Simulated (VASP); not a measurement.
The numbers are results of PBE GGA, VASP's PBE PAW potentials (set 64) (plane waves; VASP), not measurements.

A VASP calculation is set up with these files.

### KPOINTS
```
Regular mesh
0
Gamma
 1 1 1
0 0 0
```

**INCAR**
```
SYSTEM = Ga33As32
PREC = Normal
ENCUT = 400
EDIFF = 1E-5
NELM = 100
ALGO = Fast
LREAL = Auto
LASPH = .TRUE.
ISMEAR = 0
SIGMA = 0.05
GGA = PE
LMAXMIX = 4
LWAVE = .TRUE.
LCHARG = .FALSE.
NELMIN = 4
ISYM = 0
NELECT = 260.0
IBRION = 2
ISIF = 2
NSW = 60
EDIFFG = -0.03
```

**POSCAR**
```
Ga33As32
1
   11.5222104216     0.0000000000     0.0000000000
    0.0000000000    11.5222104216    -0.0000000000
   -0.0000000000    -0.0000000000    11.5222104216
Ga As
33 32
Direct
  0.5000000000   0.0000000000   0.0000000000
  0.7500000000   0.2500000000   0.0000000000
  0.7500000000   0.0000000000   0.2500000000
  0.0000000000   0.0000000000   0.0000000000
  0.2500000000   0.2500000000   0.0000000000
  0.5000000000   0.5000000000   0.0000000000
  0.7500000000   0.7500000000   0.0000000000
  0.2500000000   0.0000000000   0.2500000000
  0.4978500000   0.2461890000   0.2537800000
  0.7500000000   0.5000000000   0.2500000000
  0.5000000000   0.0000000000   0.5000000000
  0.7500000000   0.2500000000   0.5000000000
  0.7500000000   0.0000000000   0.7500000000
  0.0000000000   0.5000000000   0.0000000000
  0.2500000000   0.7500000000   0.0000000000
  0.0000000000   0.2500000000   0.2500000000
  0.2472500000   0.5019850000   0.2510400000
  0.5000000000   0.7500000000   0.2500000000
  0.0000000000   0.0000000000   0.5000000000
  0.2535140000   0.2492940000   0.5004610000
  0.4995300000   0.4975620000   0.5034130000
  0.7500000000   0.7500000000   0.5000000000
  0.2500000000   0.0000000000   0.7500000000
  0.5000000000   0.2500000000   0.7500000000
  0.7500000000   0.5000000000   0.7500000000
  0.0000000000   0.7500000000   0.2500000000
  0.0000000000   0.5000000000   0.5000000000
  0.2500000000   0.7500000000   0.5000000000
  0.0000000000   0.2500000000   0.7500000000
  0.2500000000   0.5000000000   0.7500000000
  0.5000000000   0.7500000000   0.7500000000
  0.0000000000   0.7500000000   0.7500000000
  0.3760840000   0.3774530000   0.3753870000
  0.6250000000   0.1250000000   0.1250000000
  0.8750000000   0.3750000000   0.1250000000
  0.8750000000   0.1250000000   0.3750000000
  0.1250000000   0.1250000000   0.1250000000
  0.3740060000   0.3735440000   0.1251170000
  0.6250000000   0.6250000000   0.1250000000
  0.8750000000   0.8750000000   0.1250000000
  0.3712470000   0.1208580000   0.3719240000
  0.6254130000   0.3791350000   0.3785160000
  0.8750000000   0.6250000000   0.3750000000
  0.6250000000   0.1250000000   0.6250000000
  0.8750000000   0.3750000000   0.6250000000
  0.8750000000   0.1250000000   0.8750000000
  0.1250000000   0.6250000000   0.1250000000
  0.3750000000   0.8750000000   0.1250000000
  0.1260410000   0.3729240000   0.3765470000
  0.3759360000   0.6266890000   0.3753570000
  0.6250000000   0.8750000000   0.3750000000
  0.1250000000   0.1250000000   0.6250000000
  0.3760740000   0.3791450000   0.6264650000
  0.6250000000   0.6250000000   0.6250000000
  0.8750000000   0.8750000000   0.6250000000
  0.3750000000   0.1250000000   0.8750000000
  0.6250000000   0.3750000000   0.8750000000
  0.8750000000   0.6250000000   0.8750000000
  0.1250000000   0.8750000000   0.3750000000
  0.1250000000   0.6250000000   0.6250000000
  0.3750000000   0.8750000000   0.6250000000
  0.1250000000   0.3750000000   0.8750000000
  0.3750000000   0.6250000000   0.8750000000
  0.6250000000   0.8750000000   0.8750000000
  0.1250000000   0.8750000000   0.8750000000
```

POTCAR, in this order: Ga As (PBE.64 set). Program: vasp_gam.

The cell is charged, with a uniform compensating background. The supercell is sampled at Γ alone, which is coarse: total energies, pressure and levels can be off, energies of defects by several tenths of an eV.

Task: What does the run give for the energy per atom (σ→0)?

Result: 
The energy per atom (σ→0) is -3.969 eV/atom.

OSZICAR:
```
...
RMM:   4    -0.258015065649E+03    0.21695E-07   -0.26472E-07    56   0.145E-03
  13 F= -.25801507E+03 E0= -.25801507E+03  d E =-.155818E-02
       N       E                     dE             d eps       ncg     rms          rms(c)
DAV:   1    -0.258015369888E+03   -0.30422E-03   -0.23970E-02   326   0.289E-01    0.579E-02
RMM:   2    -0.258015495073E+03   -0.12519E-03   -0.16415E-03   326   0.725E-02    0.198E-02
RMM:   3    -0.258015521751E+03   -0.26678E-04   -0.29329E-04   350   0.296E-02    0.123E-02
RMM:   4    -0.258015520815E+03    0.93687E-06   -0.31629E-05   217   0.109E-02
  14 F= -.25801552E+03 E0= -.25801552E+03  d E =-.455165E-03
```

The cell is a supercell with a defect, built from GaAs (zinc blende): Ga_i, charge -1. The run is not spin-polarised, so no state with unpaired spins was tried.
